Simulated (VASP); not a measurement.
YP (strained zincblende): a r²SCAN single-point calculation in VASP

INCAR

```
ENCUT = 520
ALGO = Normal
SIGMA = 0.01
LREAL = .FALSE.
ISIF = 2
LCHARG = .FALSE.
ISMEAR = 0
METAGGA = R2SCAN
NELM = 120
EDIFF = 1E-7
PREC = Accurate
IBRION = -1
LASPH = .TRUE.
NSW = 0
NBANDS = 15
LWAVE = .FALSE.
```

KPOINTS

```
KPOINTS created by Atomic Simulation Environment
0
Gamma
8 8 8
0 0 0
```

KPOINTS_OPT

```
special points
6
Reciprocal
0.0000000000 0.0000000000 0.0000000000 1
-0.5000000000 -0.5000000000 0.0000000000 1
-0.3750000000 -0.3750000000 0.2500000000 1
-0.3750000000 0.0000000000 0.3750000000 1
0.0000000000 0.0000000000 0.5000000000 1
-0.5000000000 -0.2500000000 0.2500000000 1
```

POSCAR

```
Y  P
 1.0000000000000000
     0.1706838801000000    3.1935575206000002    3.1935575206000002
     3.1935575206000002    0.1706838801000000    3.1935575206000002
     3.1935575206000002    3.1935575206000002    0.1706838801000000
 Y   P
   1   1
Cartesian
  0.0334666604348034  0.0334666604348034  0.0334666604348034
  1.6059830698901960  1.6059830698901960  1.6059830698901965
```

VASP ran with the recommended PBE PAW datasets (16 valence electrons in the cell).

Command

```
mpirun -np 1 vasp_std
```

OSZICAR

```
N       E                     dE             d eps       ncg     rms          rms(c)
DAV:   1     0.295785192767E+02    0.29579E+02   -0.75344E+03  1950   0.993E+02
DAV:   2    -0.334961380389E+02   -0.63075E+02   -0.57674E+02  2513   0.195E+02
DAV:   3    -0.371280251984E+02   -0.36319E+01   -0.35683E+01  3053   0.339E+01
DAV:   4    -0.372624628724E+02   -0.13444E+00   -0.13431E+00  2412   0.682E+00
DAV:   5    -0.372656845107E+02   -0.32216E-02   -0.32213E-02  2890   0.922E-01    0.274E+01
DAV:   6    -0.318860897790E+02    0.53796E+01   -0.31909E+00  2727   0.111E+01    0.196E+01
DAV:   7    -0.319120027470E+02   -0.25913E-01   -0.15595E+00  2552   0.730E+00    0.671E+00
DAV:   8    -0.318551448010E+02    0.56858E-01   -0.26709E-01  2160   0.325E+00    0.104E+00
DAV:   9    -0.318548100922E+02    0.33471E-03   -0.15201E-02  2512   0.896E-01    0.319E-01
DAV:  10    -0.318550493368E+02   -0.23924E-03   -0.15334E-03  2992   0.212E-01    0.212E-01
DAV:  11    -0.318551407120E+02   -0.91375E-04   -0.33639E-04  2139   0.174E-01    0.692E-02
DAV:  12    -0.318551447248E+02   -0.40128E-05   -0.21240E-05  2587   0.377E-02    0.280E-02
DAV:  13    -0.318551457000E+02   -0.97524E-06   -0.45229E-06  2925   0.142E-02    0.470E-03
DAV:  14    -0.318551454778E+02    0.22219E-06   -0.55953E-07  2545   0.523E-03    0.396E-03
DAV:  15    -0.318551454939E+02   -0.16092E-07   -0.77853E-08  1640   0.219E-03
   1 F= -.31855145E+02 E0= -.31855145E+02  d E =-.148253E-28
       N       E                     dE             ncg
DAV:   1     0.784841737404E+03   -0.34108E+04      180
DAV:   2     0.396075166111E+03   -0.38877E+03      229
DAV:   3     0.372412322481E+03   -0.23663E+02      308
DAV:   4     0.372074432246E+03   -0.33789E+00      229
DAV:   5     0.372060292729E+03   -0.14140E-01      247
DAV:   6     0.372060227983E+03   -0.64746E-04      257
DAV:   7     0.372060226166E+03   -0.18168E-05      268
DAV:   8     0.372060226114E+03   -0.51457E-07      218
```

From OUTCAR

```
k-points           NKPTS =     65   k-points in BZ     NKDIM =     65   number of bands    NBANDS=     15

   NELECT =      16.0000    total number of electrons

   dimension x,y,z NGX =    36 NGY =   36 NGZ =   36
   dimension x,y,z NGXF=    72 NGYF=   72 NGZF=   72

  energy-cutoff  :      520.00
  volume of cell :       59.92
      direct lattice vectors                 reciprocal lattice vectors
     0.170683880  3.193557521  3.193557521    -0.169710636  0.161100413  0.161100413
     3.193557521  0.170683880  3.193557521     0.161100413 -0.169710636  0.161100413
     3.193557521  3.193557521  0.170683880     0.161100413  0.161100413 -0.169710636

 k-points in reciprocal lattice and weights: KPOINTS created by Atomic Simulation Env
   0.00000000  0.00000000  0.00000000       0.002
   0.12500000  0.00000000  0.00000000       0.012
   0.25000000  0.00000000  0.00000000       0.012
   0.37500000  0.00000000 -0.00000000       0.012
   0.50000000  0.00000000  0.00000000       0.006
   0.12500000  0.12500000  0.00000000       0.012
   0.25000000  0.12500000  0.00000000       0.023
   0.37500000  0.12500000  0.00000000       0.023
   ...

 E-fermi :   1.6976

 k-point     1 :       0.0000    0.0000    0.0000
  band No.  band energies     occupation
      1     -41.3383      2.00000
      2     -20.6640      2.00000
      3     -20.6640      2.00000
      4     -20.6613      2.00000
      5      -7.5105      2.00000
      6       0.3550      2.00000
      7       0.7850      2.00000
      8       0.7850      2.00000
      9       5.0406      0.00000
     10       5.3629      0.00000
     11       5.3629      0.00000
     12       8.8592      0.00000
     13       8.8592      0.00000
     14       9.3780      0.00000
     15      10.2901      0.00000

 k-point     2 :       0.1250    0.0000    0.0000
  band No.  band energies     occupation
      1     -41.3373      2.00000
      2     -20.6833      2.00000
      3     -20.6673      2.00000
      4     -20.6628      2.00000
      5      -7.4080      2.00000
      6       0.3624      2.00000
      7       0.5949      2.00000
      8       0.8294      2.00000
      9       5.1951      0.00000
     10       5.2902      0.00000
     11       5.5889      0.00000
     12       8.4920      0.00000
     13       9.1276      0.00000
     14       9.4772      0.00000
     15      10.3512      0.00000

 k-point     3 :       0.2500    0.0000    0.0000
  band No.  band energies     occupation
      1     -41.3350      2.00000
      2     -20.7285      2.00000
      3     -20.6751      2.00000
      4     -20.6671      2.00000
      5      -7.1576      2.00000
      6       0.0581      2.00000
      7       0.6569      2.00000
      8       0.9155      2.00000
      9       5.0221      0.00000
     10       5.3250      0.00000
     11       6.3053      0.00000
     12       7.9904      0.00000
     13       9.0091      0.00000
     14       9.2078      0.00000
     15       9.4643      0.00000

 k-point     4 :       0.3750    0.0000   -0.0000
  band No.  band energies     occupation
      1     -41.3327      2.00000
      2     -20.7729      2.00000
      3     -20.6830      2.00000
      4     -20.6714      2.00000
      5      -6.9047      2.00000
      6      -0.1508      2.00000
      7       0.7927      2.00000
      8       0.9678      2.00000
      9       5.1380      0.00000
     10       5.7375      0.00000
     11       5.9341      0.00000
     12       7.4830      0.00000
     13       7.8536      0.00000
     14       8.3601      0.00000
     15      10.5240      0.00000

 k-point     5 :       0.5000    0.0000    0.0000
  band No.  band energies     occupation
      1     -41.3317      2.00000
      2     -20.7911      2.00000
      3     -20.6862      2.00000
      4     -20.6732      2.00000
      5      -6.7998      2.00000
      6      -0.1898      2.00000
      7       0.8399      2.00000
      8       0.9790      2.00000
      9       5.1962      0.00000
     10       5.8274      0.00000
     11       6.1921      0.00000
     12       6.9958      0.00000
     13       7.4043      0.00000
     14       7.6591      0.00000
     15      11.8636      0.00000

 k-point     6 :       0.1250    0.1250    0.0000
  band No.  band energies     occupation
      1     -41.3371      2.00000
      2     -20.6831      2.00000
      3     -20.6696      2.00000
      4     -20.6667      2.00000
      5      -7.3769      2.00000
      6       0.2412      2.00000
      7       0.6673      2.00000
      8       0.8755      2.00000
      9       4.8979      0.00000
     10       5.5136      0.00000
     11       5.7543      0.00000
     12       8.6724      0.00000
     13       8.7602      0.00000
     14       9.3971      0.00000
     15      10.2455      0.00000

 k-point     7 :       0.2500    0.1250    0.0000
  band No.  band energies     occupation
      1     -41.3353      2.00000
      2     -20.7150      2.00000
      3     -20.6771      2.00000
      4     -20.6719      2.00000
      5      -7.1777      2.00000
      6       0.0208      2.00000
      7       0.7262      2.00000
      8       0.9386      2.00000
      9       4.6241      0.00000
     10       5.5830      0.00000
     11       6.4651      0.00000
     12       7.8875      0.00000
     13       8.6752      0.00000
     14       9.2931      0.00000
     15      10.2901      0.00000

 k-point     8 :       0.3750    0.1250    0.0000
  band No.  band energies     occupation
      1     -41.3330      2.00000
      2     -20.7567      2.00000
      3     -20.6877      2.00000
      4     -20.6764      2.00000
      5      -6.9249      2.00000
      6      -0.1130      2.00000
      7       0.8118      2.00000
      8       0.9480      2.00000
      9       4.7509      0.00000
     10       5.6147      0.00000
     11       6.0435      0.00000
     12       7.5818      0.00000
     13       8.2252      0.00000
     14       9.0920      0.00000
     15      10.3284      0.00000

 k-point     9 :       0.5000    0.1250   -0.0000
  band No.  band energies     occupation
      1     -41.3315      2.00000
      2     -20.7833      2.00000
      3     -20.6958      2.00000
      4     -20.6773      2.00000
      5      -6.7679      2.00000
      6      -0.1004      2.00000
      7       0.7735      2.00000
      8       0.9761      2.00000
      9       5.0347      0.00000
     10       5.2888      0.00000
     11       6.0650      0.00000
     12       7.1754      0.00000
     13       7.9891      0.00000
     14       8.2045      0.00000
     15      11.7509      0.00000

 k-point    10 :      -0.3750    0.1250   -0.0000
  band No.  band energies     occupation
      1     -41.3317      2.00000
      2     -20.7803      2.00000
      3     -20.6964      2.00000
      4     -20.6739      2.00000
      5      -6.7989      2.00000
      6      -0.1048      2.00000
      7       0.7514      2.00000
      8       0.9604      2.00000
      9       4.9731      0.00000
     10       5.4864      0.00000
     11       6.0522      0.00000
     12       7.3635      0.00000
     13       8.0390      0.00000
     14       8.2567      0.00000
     15      11.1267      0.00000

 k-point    11 :      -0.2500    0.1250    0.0000
  band No.  band energies     occupation
      1     -41.3335      2.00000
      2     -20.7498      2.00000
      3     -20.6886      2.00000
      4     -20.6683      2.00000
      5      -7.0004      2.00000
      6      -0.0571      2.00000
      7       0.7317      2.00000
      8       0.9022      2.00000
      9       4.7258      0.00000
     10       5.6835      0.00000
     11       6.3565      0.00000
     12       7.9703      0.00000
     13       8.1684      0.00000
     14       9.2499      0.00000
     15       9.8823      0.00000

 k-point    12 :      -0.1250    0.1250    0.0000
  band No.  band energies     occupation
      1     -41.3358      2.00000
      2     -20.7098      2.00000
      3     -20.6763      2.00000
      4     -20.6638      2.00000
      5      -7.2531      2.00000
      6       0.1958      2.00000
      7       0.5842      2.00000
      8       0.8738      2.00000
      9       4.8420      0.00000
     10       5.4335      0.00000
     11       6.2800      0.00000
     12       8.3183      0.00000
     13       8.6931      0.00000
     14       9.6378      0.00000
     15      10.4202      0.00000

 k-point    13 :       0.2500    0.2500    0.0000
  band No.  band energies     occupation
      1     -41.3343      2.00000
      2     -20.7277      2.00000
      3     -20.6829      2.00000
      4     -20.6799      2.00000
      5      -7.0491      2.00000
      6      -0.2179      2.00000
      7       0.8617      2.00000
      8       1.1296      2.00000
      9       4.0680      0.00000
     10       5.9254      0.00000
     11       6.9671      0.00000
     12       7.8620      0.00000
     13       8.0205      0.00000
     14       8.7488      0.00000
     15      10.4165      0.00000

 ...

  Total        0.7085758      0.7085758      0.7085758     -0.3697301     -0.3697301     -0.3697301
  in kB       18.9451848     18.9451848     18.9451848     -9.8854702     -9.8854702     -9.8854702
  external PRESSURE =      18.9451848 kB  Pullay stress =       0.0000000 kB

 POSITION                                       TOTAL-FORCE (eV/Angst)
 -----------------------------------------------------------------------------------
      0.03347      0.03347      0.03347        -0.000575     -0.000575     -0.000575
      1.60598      1.60598      1.60598         0.000575      0.000575      0.000575
 -----------------------------------------------------------------------------------
    total drift:                                0.000003      0.000003      0.000003

  FREE ENERGIE OF THE ION-ELECTRON SYSTEM (eV)
  ---------------------------------------------------
  free  energy   TOTEN  =       -31.8551454939 eV

  energy  without entropy=      -31.8551454939  energy(sigma->0) =      -31.85514549
```

```
gap between bands v and c : 1.78 eV
least direct gap          : 1.78 eV
pressure                  : 1.9 GPa
```

Band v is the last that the valence electrons fill when counted band by band, and c is the next.

The run took about 4.2 min on one core of a shared host (Intel Xeon Platinum 8488C) and held 0.26 GiB at most.
